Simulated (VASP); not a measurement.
# Al7C6N7 in VASP: further runs

Runs on Al7C6N7. Level: PBE. Tasks: single point.

Program: VASP 6.6.1. These are calculated values, not measurements. Logs are shortened: lines on timing, memory, paths and dates and some standing lists are left out, and cuts for length are marked.

## 1. The cell of the first run

The cell holds a disordered packing, 20 atoms: a = 5.907 Å, b = 6.145 Å, c = 6.089 Å, α = 87.13°, β = 94.69°, γ = 86.17°.

## 2. Single point, PBE

INCAR

```
PREC = Accurate ; ENCUT = 520
EDIFF = 1E-6 ; ISMEAR = -1
SIGMA = 0.1379 ; LREAL = Auto
LASPH = T ; NELM = 120
ALGO = Normal ; ISIF = 2
LWAVE = F ; LCHARG = F
GGA = PE ; ISYM = -1
NBANDS = 56 ; GGA_COMPAT = F
```

KPOINTS

```
explicit points
1
Reciprocal
  0.25000000   0.25000000   0.25000000 1
```

POSCAR

```
Al7C6N7
1.0
    5.8984000000      0.2046430000     -0.2479320000
    0.2046430000      6.1394710000      0.1573230000
   -0.2479320000      0.1573230000      6.0818960000
C Al N
6 7 7
Direct
    0.9023447284      0.2324575155      0.1688646467
    0.9365709096      0.5227796696      0.7754346067
    0.5051344028      1.0428440923      0.9128208739
    0.3449250261      0.1271748207      0.5582869926
    1.0076960807      1.0025770095      0.2195074828
    0.9663400702      0.9892807548      0.7091446500
    0.3524148946      0.0488282970      0.1861574278
    0.4107330867      0.8064634583      0.6846318360
    0.6099312454      0.3176313068      0.9244207338
    0.7989392160      0.2526969545      0.4814938557
    0.6335890881      0.6987372869      0.1944669168
    0.2166848543      0.6390827067      0.1576833442
    0.2248955247      0.2857064410      0.8197230934
    0.9465158717      0.7870126111      0.2448850470
    0.1031674103      0.8416419719      0.8077206290
    0.4084573471      0.7444790076      0.3675291350
    0.0740965453      0.3466943810      0.0686585079
    0.5305092011      0.1612819238      0.4255468773
    0.7399181325      0.4709428337      0.7057268396
    0.4331800995      0.5708966008      0.9927257951
```

Potentials or basis: VASP PAW PBE potentials, release 64 (C, Al, N).

On the command line:

```
$ cat potpaw_PBE.64/C/POTCAR potpaw_PBE.64/Al/POTCAR potpaw_PBE.64/N/POTCAR > POTCAR
$ mpirun -np 1 vasp_std > vasp.out
```

OUTCAR:

```text
PREC = Accurate
   ENCUT = 520
   EDIFF = 1E-6
   ISMEAR = -1
   LREAL = Auto
   LASPH = T
   NELM = 120
   ISIF = 2
   GGA = PE
   ISYM = -1

 ion  position               nearest neighbor table
   1  0.902  0.232  0.169-  17 1.43   5 1.51  10 2.05   9 2.20
   2  0.937  0.523  0.775-  19 1.27  13 2.16   9 2.58  10 2.62
   3  0.505  0.043  0.913-   9 1.84   7 1.96   8 2.13  13 2.17  11 2.68
   4  0.345  0.127  0.558-  18 1.43  13 2.06   8 2.08   7 2.34
   5  0.008  0.003  0.220-  14 1.40   1 1.51   7 2.10  12 2.54  10 2.60
   6  0.966  0.989  0.709-  15 1.27  10 2.20  13 2.54
   7  0.352  0.049  0.186-  18 1.91   3 1.96   5 2.10  16 2.12   4 2.34  17 2.42  11 2.62  13 2.63
                            12 2.70   9 2.84   8 3.30
   8  0.411  0.806  0.685-  16 1.99  15 2.02   4 2.08   3 2.13  20 2.30  13 3.24  11 3.29   7 3.30
                            12 3.33
   9  0.610  0.318  0.924-   3 1.84  19 1.84  20 1.90   1 2.20  13 2.34   2 2.58   7 2.84  11 2.93
                            10 3.04
  10  0.799  0.253  0.481-  18 1.73  19 2.00   1 2.05   6 2.20   5 2.60   2 2.62   9 3.04  13 3.14
                            11 3.23
  11  0.634  0.699  0.194-  16 1.78  20 1.87  14 1.97  12 2.51   7 2.62   3 2.68   9 2.93  10 3.23
                             8 3.29
  12  0.217  0.639  0.158-  20 1.73  16 1.81  14 1.91  17 2.11  15 2.44  11 2.51   5 2.54   7 2.70
                            13 3.07   8 3.33
  13  0.225  0.286  0.820-  17 1.86   4 2.06   2 2.16   3 2.17   9 2.34  20 2.44   6 2.54   7 2.63
                            12 3.07  10 3.14   8 3.24
  14  0.947  0.787  0.245-   5 1.40  12 1.91  11 1.97
  15  0.103  0.842  0.808-   6 1.27   8 2.02  12 2.44
  16  0.408  0.744  0.368-  11 1.78  12 1.81   8 1.99   7 2.12
  17  0.074  0.347  0.069-   1 1.43  13 1.86  12 2.11   7 2.42
  18  0.531  0.161  0.426-   4 1.43  10 1.73   7 1.91
  19  0.740  0.471  0.706-   2 1.27   9 1.84  10 2.00
  20  0.433  0.571  0.993-  12 1.73  11 1.87   9 1.90   8 2.30  13 2.44

IMPORTANT INFORMATION: All symmetrisations will be switched off!
NOSYMM: (Re-)initialisation of all symmetry stuff for point group C_1.

----------------------------------------------------------------------------------------

                                     Primitive cell

  volume of cell :     219.4500

  direct lattice vectors                    reciprocal lattice vectors
     5.898400000  0.204643000 -0.247932000     0.170038166 -0.005849273  0.007083010
     0.204643000  6.139471000  0.157323000    -0.005849273  0.163189733 -0.004459747
    -0.247932000  0.157323000  6.081896000     0.007083010 -0.004459747  0.164826516

  length of vectors
     5.907154272  6.144894909  6.088980190     0.170286115  0.163355417  0.165038900

  position of ions in fractional coordinates (direct lattice)
     0.902344728  0.232457516  0.168864647
     0.936570910  0.522779670  0.775434607
     0.505134403  0.042844092  0.912820874
     0.344925026  0.127174821  0.558286993
     0.007696081  0.002577010  0.219507483
     0.966340070  0.989280755  0.709144650
[... 12 lines left out ...]
     0.739918133  0.470942834  0.705726840
     0.433180099  0.570896601  0.992725795

  ion indices of the primitive-cell ions
   primitive index   ion index
                 1           1
                 2           2
                 3           3
                 4           4
                 5           5
                 6           6
[... 12 lines left out ...]
                19          19
                20          20

----------------------------------------------------------------------------------------

 KPOINTS: explicit points

Read explicit list of k-points.

 Found      1 k-points:

 Following reciprocal coordinates:
            Coordinates               Weight
  0.250000  0.250000  0.250000      1.000000
   k-points           NKPTS =      1   k-points in BZ     NKDIM =      1   number of bands    NBANDS=     56
   number of dos      NEDOS =    301   number of ions     NIONS =     20
   total plane-waves  NPLWV = 110592
   dimension x,y,z NGX =    48 NGY =   48 NGZ =   48
   dimension x,y,z NGXF=    96 NGYF=   96 NGZF=   96
   ions per type =               6   7   7
   NGX,Y,Z   is equivalent  to a cutoff of  13.51, 12.99, 13.11 a.u.
   NGXF,Y,Z  is equivalent  to a cutoff of  27.02, 25.97, 26.21 a.u.
 SYSTEM =  unknown system
   PREC   = accura    normal or accurate (medium, high low for compatibility)
   ISTART =      0    job   : 0-new  1-cont  2-samecut
   ICHARG =      2    charge: 1-file 2-atom 10-const
   ISPIN  =      1    spin polarized calculation?
   LNONCOLLINEAR =      F non collinear calculations
   LSORBIT =      F    spin-orbit coupling
   LASPH  =      T    aspherical Exc in radial PAW
   ENCUT  =  520.0 eV  38.22 Ry    6.18 a.u.  10.98 11.43 11.32*2*pi/ulx,y,z
   NELM   =    120;   NELMIN=  2; NELMDL= -5     # of ELM steps
   EDIFF  = 0.1E-05   stopping-criterion for ELM
   LREAL  =      T    real-space projection
   EDIFFG = 0.1E-04   stopping-criterion for IOM
   NSW    =      0    number of steps for IOM
   IBRION =     -1    ionic relax: 0-MD 1-quasi-New 2-CG
   NFREE  =      0    steps in history (QN), initial steepest desc. (CG)
   ISIF   =      2    stress and relaxation
   ISYM   =     -1    0-nonsym 1-usesym 2-fastsym
   POTIM  = 0.5000    time-step for ionic-motion
   TEBEG  =    0.0;   TEEND  =   0.0 temperature during run
   PSTRESS=    0.0 pullay stress
   NELECT =      80.0000    total number of electrons
   NUPDOWN=      -1.0000    fix difference up-down
   EMIN   =  10.00;   EMAX   =-10.00  energy-range for DOS
   EFERMI =   0.00;   METHOD = LEGACY
   ISMEAR =    -1;   SIGMA  =   0.14  broadening in eV -4-tet -1-fermi 0-gaus
   EFERMI_NEDOS =   21; number of points for ismear=-14 and -15
   IALGO  =     38    algorithm
   IMIX   =      4    mixing-type and parameters
     AMIX     =   0.40;   BMIX     =  1.00
     AMIX_MAG =   1.60;   BMIX_MAG =  1.00
  volume/ion in A,a.u.               =      10.97        74.05
  Fermi-wavevector in a.u.,A,eV,Ry     =   1.169480  2.209998 18.608478  1.367685
  Thomas-Fermi vector in A             =   2.305953
   LORBIT       =      0    0 simple, 1 ext, 2 COOP (PROOUT), +10 PAW based schemes
   GGA     = PE    functional components
   LHFCALC =     F    Hartree Fock is set to
   AEXX    =    0.0000 exact exchange contribution
   IVDW    =     0    specifies the selected vdW correction
   LEPSILON=     F    determine dielectric tensor
   LRPA    =     F    only Hartree local field effects (RPA)
 non-spin polarized calculation
  energy-cutoff  :      520.00
  volume of cell :      219.45
 maximum number of plane-waves:      5915
 NGX is ok and might be reduce to    48
   NGX = 21   NGY = 23   NGZ = 23

 number of electron      79.9999995 magnetization

 Free energy of the ion-electron system (eV)
  ---------------------------------------------------
  ext. energy  EPLUGINS =         0.00000000
  ---------------------------------------------------
  free energy    TOTEN  =      -133.50838193 eV

  energy without entropy =     -133.40224531  energy(sigma->0) =     -133.45531362

 E-fermi :   6.4335     XC(G=0): -10.4337

 val. band max:        5.9748653822   @ k =   0.2500   0.2500   0.2500
 cond. band min:       6.8646989921   @ k =   0.2500   0.2500   0.2500
 fundamental gap:      0.8898336098
 Fermi energy:         6.4335052148

 k-point     1 :       0.2500    0.2500    0.2500
  band No.  band energies     occupation
      1     -13.2797      2.00000
      2     -12.3696      2.00000
      3     -11.3976      2.00000
      4     -10.9646      2.00000
      5     -10.5357      2.00000
      6      -9.4895      2.00000
[... 44 lines left out ...]
     51      11.0723      0.00000
     52      11.3040      0.00000
 [bands above 52 left out]

------------------------ aborting loop because EDIFF is reached ----------------------------------------

  FORCE on cell =-STRESS in cart. coord.  units (eV):
  Direction    XX          YY          ZZ          XY          YZ          ZX
  --------------------------------------------------------------------------------------
  -------------------------------------------------------------------------------------
  Total       18.5337519     -5.1444159     -2.2483727      7.4814012      6.0222156     -4.7612314
  in kB      135.3126388    -37.5587469    -16.4150917     54.6207886     43.9674540    -34.7611637
  external PRESSURE =      27.1129334 kB  Pullay stress =       0.0000000 kB

 VOLUME and BASIS-vectors are now :
 -----------------------------------------------------------------------------
  energy-cutoff  :      520.00
  volume of cell :      219.45
      direct lattice vectors                 reciprocal lattice vectors
     5.898400000  0.204643000 -0.247932000     0.170038166 -0.005849273  0.007083010
     0.204643000  6.139471000  0.157323000    -0.005849273  0.163189733 -0.004459747
    -0.247932000  0.157323000  6.081896000     0.007083010 -0.004459747  0.164826516

 POSITION                                       TOTAL-FORCE (eV/Angst)
 -----------------------------------------------------------------------------------
      5.32809      1.63839      0.83987         0.855335     -0.589016     -0.079999
      5.43900      3.52325      4.56615         1.498058     -1.604883     -1.387779
      2.76194      0.51002      5.43318        -1.406019     -1.185384     -0.680294
      1.92211      0.93920      3.32993         3.526847      0.896034     -1.417032
     -0.00850      0.05193      1.33352        -0.720000     -1.349235     -0.176886
      5.72649      6.38298      4.22899         2.215366     -1.094842      1.348465
[... 12 lines left out ...]
      4.28574      3.15379      4.18280         1.163399      0.481959     -0.832884
      2.42577      3.74983      6.02007         2.797446     -1.828628     -3.805730
 -----------------------------------------------------------------------------------
    total drift:                               -0.003971     -0.016505     -0.008094

  FREE ENERGIE OF THE ION-ELECTRON SYSTEM (eV)
  ---------------------------------------------------
  free  energy   TOTEN  =      -133.5083819311 eV

  energy  without entropy=     -133.4022453138  energy(sigma->0) =     -133.45531362
```

It took 52 s on 1 thread of AMD EPYC 7R43 (Zen 3), shared host; peak memory 0.28 GiB.

Results:

```yaml
Free_energy: -133.5084 eV
Pressure: 2.7 GPa
Largest_force: 5.685 eV/Å
```

Forces in eV/Å, atoms in the order of the input:
```
C    0.855 -0.589 -0.080
C    1.498 -1.605 -1.388
C   -1.406 -1.185 -0.680
C    3.527  0.896 -1.417
C   -0.720 -1.349 -0.177
C    2.215 -1.095  1.348
Al  -0.919 -0.277  2.075
Al  -0.503  0.077  0.290
Al   3.034  0.952  2.603
Al   1.915 -0.347  0.277
Al   2.588  0.632 -0.377
Al  -4.561 -1.577  1.156
Al  -1.972  0.116 -1.195
N   -1.161  1.951 -0.772
N   -3.965  3.394 -2.252
N    0.736  0.268  1.898
N   -0.299  1.379  1.821
N   -4.822 -0.294  1.508
N    1.163  0.482 -0.833
N    2.797 -1.829 -3.806
```

Stress tensor (GPa, compression positive):
```
13.53  5.46 -3.48
 5.46 -3.76  4.40
-3.48  4.40 -1.64
```

Levels at points of the mesh, in eV from the Fermi level:
```tsv
k point	band 36	band 37	band 38	band 39	band 40	band 41	band 42	band 43	band 44	band 45
(0.25, 0.25, 0.25)	-2.06	-1.86	-1.35	-0.66	-0.46	0.43	0.94	1.20	1.75	2.07
```

Caveat: the atoms stand as in a frame of molecular dynamics.

(Continued in part 2 of 2.)
